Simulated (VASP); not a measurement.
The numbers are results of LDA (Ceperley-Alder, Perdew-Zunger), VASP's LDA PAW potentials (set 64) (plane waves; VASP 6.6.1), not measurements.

VASP input:

File POSCAR:
```
CsSnBr3
1
    5.6574964541     0.0000000000     0.0000000000
    0.0000000000     5.6574964541     0.0000000000
   -0.0000000000    -0.0000000000     5.6574964541
Cs Sn Br
1 1 3
Direct
  0.0000000000   0.0000000000   0.0000000000
  0.5000000000   0.5000000000   0.5000000000
  0.5000000000   0.0000000000   0.5000000000
  0.0000000000   0.5000000000   0.5000000000
  0.5000000000   0.5000000000   0.0000000000
```

**KPOINTS**
```
Automatic mesh
0
Gamma
5 5 5
0 0 0
```

INCAR:
```
SYSTEM = CsSnBr3
PREC = Accurate; ENCUT = 400; LREAL = .FALSE.
LASPH = .TRUE.
EDIFF = 1E-7; NELM = 100; ALGO = Normal
LMAXMIX = 4
ISMEAR = -5
ISIF = 2
LWAVE = .FALSE.; LCHARG = .TRUE.; LORBIT = 11
NEDOS = 601
```

POTCAR, in this order: Cs_sv Sn_d Br (LDA.64 set). Program: vasp_std.

Output

OSZICAR:
```
       N       E                     dE             d eps       ncg     rms          rms(c)
DAV:   1     0.370262842677E+03    0.37026E+03   -0.17106E+04   520   0.140E+03
DAV:   2     0.313121219413E+02   -0.33895E+03   -0.33167E+03   610   0.328E+02
DAV:   3    -0.162951908633E+02   -0.47607E+02   -0.47295E+02   600   0.133E+02
DAV:   4    -0.182245836821E+02   -0.19294E+01   -0.19235E+01   614   0.317E+01
DAV:   5    -0.182751874121E+02   -0.50604E-01   -0.50554E-01   688   0.487E+00    0.632E+00
DAV:   6    -0.179545019146E+02    0.32069E+00   -0.65475E-01   732   0.465E+00    0.379E+00
DAV:   7    -0.179168048285E+02    0.37697E-01   -0.29346E-01   710   0.254E+00    0.957E-01
DAV:   8    -0.179139200122E+02    0.28848E-02   -0.39243E-02   684   0.140E+00    0.147E-01
DAV:   9    -0.179136581966E+02    0.26182E-03   -0.34166E-03   688   0.422E-01    0.581E-02
DAV:  10    -0.179136450576E+02    0.13139E-04   -0.26544E-04   726   0.996E-02    0.351E-02
DAV:  11    -0.179136388299E+02    0.62277E-05   -0.87283E-05   696   0.620E-02    0.141E-02
DAV:  12    -0.179136385354E+02    0.29456E-06   -0.75747E-06   660   0.153E-02    0.896E-03
DAV:  13    -0.179136385199E+02    0.15469E-07   -0.21621E-07   576   0.293E-03
   1 F= -.17913639E+02 E0= -.17913639E+02  d E =0.000000E+00
```

**OUTCAR**
```
------------------------ aborting loop because EDIFF is reached ----------------------------------------
  FORCE on cell =-STRESS in cart. coord.  units (eV):
  Direction    XX          YY          ZZ          XY          YZ          ZX
  --------------------------------------------------------------------------------------
  Total       -0.0371467     -0.0371467     -0.0371467      0.0000000      0.0000000      0.0000000
  in kB       -0.3286688     -0.3286688     -0.3286688      0.0000000      0.0000000      0.0000000
  external PRESSURE =      -0.3286688 kB  Pullay stress =       0.0000000 kB
  volume of cell :      181.08
      direct lattice vectors                 reciprocal lattice vectors
     5.657496454  0.000000000  0.000000000     0.176756629  0.000000000  0.000000000
     0.000000000  5.657496454  0.000000000     0.000000000  0.176756629  0.000000000
     0.000000000  0.000000000  5.657496454     0.000000000  0.000000000  0.176756629
  FREE ENERGIE OF THE ION-ELECTRON SYSTEM (eV)
  ---------------------------------------------------
  free  energy   TOTEN  =       -17.9136385199 eV

  energy  without entropy=      -17.9136385199  energy(sigma->0) =      -17.91363852

 total charge

# of ion       s       p       d       tot
------------------------------------------
    1        1.834   4.683   0.018   6.535
    2        1.420   0.683  10.016  12.119
    3        1.618   3.226   0.015   4.860
    4        1.618   3.226   0.015   4.860
    5        1.618   3.226   0.015   4.860
--------------------------------------------------
tot          8.110  15.046  10.078  33.234
```
(Selected blocks of OUTCAR.)

OUTCAR:
```
 val. band max:        2.0148983743   @ k =   0.4000   0.4000   0.4000

 cond. band min:       3.6886913656   @ k =   0.4000   0.4000   0.4000


 Fermi energy:         2.0207648365

 k-point     1 :       0.0000    0.0000    0.0000
  band No.  band energies     occupation
      1     -19.4484      2.00000
      2     -19.2465      2.00000
      3     -19.2465      2.00000
      4     -19.1892      2.00000
      5     -19.1892      2.00000
      6     -19.1892      2.00000
      7     -13.3128      2.00000
      8     -12.6051      2.00000
      9     -12.6051      2.00000
     10      -6.2829      2.00000
     11      -6.2829      2.00000
     12      -6.2829      2.00000
     13      -3.4682      2.00000
     14      -2.9878      2.00000
     15      -2.9878      2.00000
     16      -2.9878      2.00000
     17      -0.4976      2.00000
     18      -0.4976      2.00000
     19      -0.4976      2.00000
     20      -0.3064      2.00000
     21      -0.3064      2.00000
     22      -0.3064      2.00000
     23       4.6129      0.00000
     24       5.5475      0.00000
     25       5.5475      0.00000
     26       6.2882      0.00000

 k-point     2 :       0.2000    0.0000    0.0000
  band No.  band energies     occupation
      1     -19.4475      2.00000
      2     -19.2465      2.00000
      3     -19.2426      2.00000
      4     -19.1894      2.00000
      5     -19.1894      2.00000
      6     -19.1892      2.00000
      7     -13.2649      2.00000
      8     -12.6749      2.00000
      9     -12.6040      2.00000
     10      -6.2734      2.00000
     11      -6.2734      2.00000
     12      -6.2709      2.00000
     13      -4.2831      2.00000
     14      -2.9578      2.00000
     15      -2.9578      2.00000
     16      -1.9139      2.00000
     17      -0.5672      2.00000
     18      -0.5633      2.00000
     19      -0.5633      2.00000
     20      -0.3719      2.00000
     21      -0.3719      2.00000
     22      -0.2447      2.00000
...
```

Unless said otherwise, spin-orbit coupling is left out, though it shifts the bands of the heavy elements here.

The structure comes from a computed database's CsSnBr3 entry (Pm-3m); how it stands against other phases isn't given here. It was relaxed first, which changed the volume by -9 %.
